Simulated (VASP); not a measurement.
Level of theory: r2SCAN meta-GGA, VASP's PBE PAW potentials (set 64) (plane waves; VASP).

The input files of a VASP run:

File KPOINTS:
```
Automatic mesh
0
Gamma
11 11 11
0 0 0
```

File POSCAR:
```
Yb
1.0
 -2.1787080000   2.1787080000   2.1787080000
  2.1787080000  -2.1787080000   2.1787080000
  2.1787080000   2.1787080000  -2.1787080000
Yb
1
Direct
  0.0000000000   0.0000000000   0.0000000000
```

INCAR:
```
SYSTEM  =  Yb
PREC  =  Accurate; ENCUT  =  400; LREAL  =  .FALSE.
LASPH  =  .TRUE.
EDIFF  =  1E-6; NELM  =  100; ALGO  =  Normal
LMAXMIX  =  6; LMIXTAU  =  .TRUE.
ISMEAR  =  1; SIGMA  =  0.1
METAGGA  =  R2SCAN
IBRION  =  2; NSW  =  60; ISIF  =  3
EDIFFG  =  -0.01
LWAVE  =  .FALSE.; LCHARG  =  .FALSE.
```

POTCAR, in this order: Yb_2 (PBE.64 set). Program: vasp_std.

The resulting files:

**OSZICAR**
```
       N       E                     dE             d eps       ncg     rms          rms(c)
DAV:   1    -0.302097807859E+02   -0.30210E+02   -0.40622E+03   944   0.740E+02
DAV:   2    -0.335284527617E+02   -0.33187E+01   -0.32727E+01  1152   0.438E+01
DAV:   3    -0.335484524166E+02   -0.20000E-01   -0.20048E-01  1240   0.379E+00
DAV:   4    -0.335485081912E+02   -0.55775E-04   -0.55773E-04  1296   0.171E-01
DAV:   5    -0.335485082250E+02   -0.33837E-07   -0.33809E-07  1168   0.431E-03    0.882E+00
DAV:   6    -0.332976715973E+02    0.25084E+00   -0.33648E-01   896   0.535E+00    0.490E+00
DAV:   7    -0.335188172415E+02   -0.22115E+00   -0.72228E-02   896   0.321E+00    0.371E-01
DAV:   8    -0.332879288357E+02    0.23089E+00   -0.55828E-02   896   0.247E+00    0.703E-02
DAV:   9    -0.334429701708E+02   -0.15504E+00   -0.11713E-01   912   0.209E+00    0.318E-01
DAV:  10    -0.334523307378E+02   -0.93606E-02   -0.24285E-03   952   0.449E-01    0.184E-01
DAV:  11    -0.334419090527E+02    0.10422E-01   -0.30489E-03   896   0.383E-01    0.286E-01
DAV:  12    -0.334433137342E+02   -0.14047E-02   -0.30041E-04  1008   0.126E-01    0.217E-01
DAV:  13    -0.334421476008E+02    0.11661E-02   -0.14634E-03   896   0.254E-01    0.214E-01
DAV:  14    -0.334421820060E+02   -0.34405E-04   -0.17654E-05  1416   0.345E-02    0.188E-01
DAV:  15    -0.334421917804E+02   -0.97744E-05   -0.95651E-06   912   0.328E-02    0.144E-01
DAV:  16    -0.334421831182E+02    0.86622E-05   -0.11902E-05  1008   0.356E-02    0.922E-02
DAV:  17    -0.334421553615E+02    0.27757E-04   -0.22866E-05   896   0.559E-02    0.342E-02
DAV:  18    -0.334421577055E+02   -0.23440E-05   -0.25622E-06  1208   0.135E-02    0.186E-02
DAV:  19    -0.334421577275E+02   -0.22001E-07   -0.89075E-07   896   0.112E-02
   1 F= -.33442158E+02 E0= -.33442167E+02  d E =-.334422E+02
       N       E                     dE             d eps       ncg     rms          rms(c)
DAV:   1    -0.334979701097E+02   -0.55812E-01   -0.89907E-01   896   0.816E+00    0.982E-01
DAV:   2    -0.334649852269E+02    0.32985E-01   -0.29221E-02   920   0.168E+00    0.577E-01
DAV:   3    -0.334490927494E+02    0.15892E-01   -0.41807E-02   968   0.174E+00    0.250E-01
DAV:   4    -0.334491640440E+02   -0.71295E-04   -0.42999E-04  1008   0.237E-01    0.253E-01
DAV:   5    -0.334495822947E+02   -0.41825E-03   -0.32683E-04  1056   0.181E-01    0.287E-01
DAV:   6    -0.334486890222E+02    0.89327E-03   -0.12510E-03   936   0.355E-01    0.249E-01
DAV:   7    -0.334375755307E+02    0.11113E-01   -0.10892E-01   952   0.356E+00    0.176E+00
DAV:   8    -0.334397413445E+02   -0.21658E-02   -0.62956E-02   936   0.264E+00    0.232E-01
DAV:   9    -0.334329360813E+02    0.68053E-02   -0.76121E-02   920   0.314E+00    0.759E-01
DAV:  10    -0.334456320045E+02   -0.12696E-01   -0.10045E-02   904   0.106E+00    0.356E-01
DAV:  11    -0.334502627592E+02   -0.46308E-02   -0.33216E-03   904   0.625E-01    0.113E-01
DAV:  12    -0.334507719748E+02   -0.50922E-03   -0.30783E-04  1048   0.222E-01    0.528E-02
DAV:  13    -0.334508329879E+02   -0.61013E-04   -0.68967E-05   928   0.882E-02    0.144E-02
DAV:  14    -0.334508433722E+02   -0.10384E-04   -0.13113E-05  1056   0.464E-02    0.701E-03
DAV:  15    -0.334508429234E+02    0.44873E-06   -0.22687E-06   960   0.158E-02
   2 F= -.33450843E+02 E0= -.33450915E+02  d E =-.868520E-02
       N       E                     dE             d eps       ncg     rms          rms(c)
DAV:   1    -0.334727167738E+02   -0.21873E-01   -0.38817E-01   896   0.539E+00    0.644E-01
DAV:   2    -0.334584751624E+02    0.14242E-01   -0.12661E-02   920   0.112E+00    0.379E-01
DAV:   3    -0.334517147286E+02    0.67604E-02   -0.18118E-02   968   0.115E+00    0.170E-01
DAV:   4    -0.334516835220E+02    0.31207E-04   -0.18123E-04   992   0.154E-01    0.174E-01
DAV:   5    -0.334520525709E+02   -0.36905E-03   -0.56006E-04  1032   0.180E-01    0.151E-01
DAV:   6    -0.334523612783E+02   -0.30871E-03   -0.62818E-04   944   0.273E-01    0.445E-02
DAV:   7    -0.334523645974E+02   -0.33191E-05   -0.13251E-04   936   0.125E-01    0.505E-02
DAV:   8    -0.334524134713E+02   -0.48874E-04   -0.16845E-05   960   0.421E-02    0.393E-02
DAV:   9    -0.334524392015E+02   -0.25730E-04   -0.12788E-05   960   0.373E-02    0.234E-02
DAV:  10    -0.334524488654E+02   -0.96639E-05   -0.39688E-06   952   0.224E-02    0.147E-02
DAV:  11    -0.334524539745E+02   -0.51091E-05   -0.25874E-06   912   0.176E-02    0.619E-03
DAV:  12    -0.334524555490E+02   -0.15746E-05   -0.87596E-07   768   0.115E-02    0.184E-03
DAV:  13    -0.334524558583E+02   -0.30926E-06   -0.45083E-08   448   0.250E-03
   3 F= -.33452456E+02 E0= -.33452559E+02  d E =-.102981E-01
```

**OUTCAR**
```
------------------------ aborting loop because EDIFF is reached ----------------------------------------
  FORCE on cell =-STRESS in cart. coord.  units (eV):
  Direction    XX          YY          ZZ          XY          YZ          ZX
  --------------------------------------------------------------------------------------
  Total        0.0036795      0.0036795      0.0036795     -0.0000000      0.0000000     -0.0000000
  in kB        0.1528595      0.1528595      0.1528595     -0.0000000      0.0000000     -0.0000000
  external PRESSURE =       0.1528595 kB  Pullay stress =       0.0000000 kB
  volume of cell :       38.57
      direct lattice vectors                 reciprocal lattice vectors
    -2.128379346  2.128379346  2.128379346     0.000000000  0.234920528  0.234920528
     2.128379346 -2.128379346  2.128379346     0.234920528  0.000000000  0.234920528
     2.128379346  2.128379346 -2.128379346     0.234920528  0.234920528  0.000000000
 POSITION                                       TOTAL-FORCE (eV/Angst)
 -----------------------------------------------------------------------------------
      0.00000      0.00000      0.00000        -0.000000      0.000000     -0.000000
 -----------------------------------------------------------------------------------
    total drift:                               -0.000000     -0.000000     -0.000000
  FREE ENERGIE OF THE ION-ELECTRON SYSTEM (eV)
  ---------------------------------------------------
  free  energy   TOTEN  =       -33.4524558583 eV

  energy  without entropy=      -33.4527648575  energy(sigma->0) =      -33.45255886

 reached required accuracy - stopping structural energy minimisation
```
(Selected blocks of OUTCAR.)

### CONTCAR
```
Yb
   1.00000000000000
    -2.1283793457331979    2.1283793457331979    2.1283793457331979
     2.1283793457331979   -2.1283793457331979    2.1283793457331979
     2.1283793457331979    2.1283793457331979   -2.1283793457331979
  Yb
     1
Direct
     0.0000000000000000    0.0000000000000000    0.0000000000000000
```

The potential is for divalent Yb: its full, non-magnetic 4f shell is frozen in the core, so the 4f levels are missing from the bands. Energy and stress use the plane-wave basis of the starting cell.

The structure was generated: Yb was put into the bcc type (Im-3m), which need not be its known phase. This run relaxes it. Symmetry was kept, so distortions that lower it aren't found.
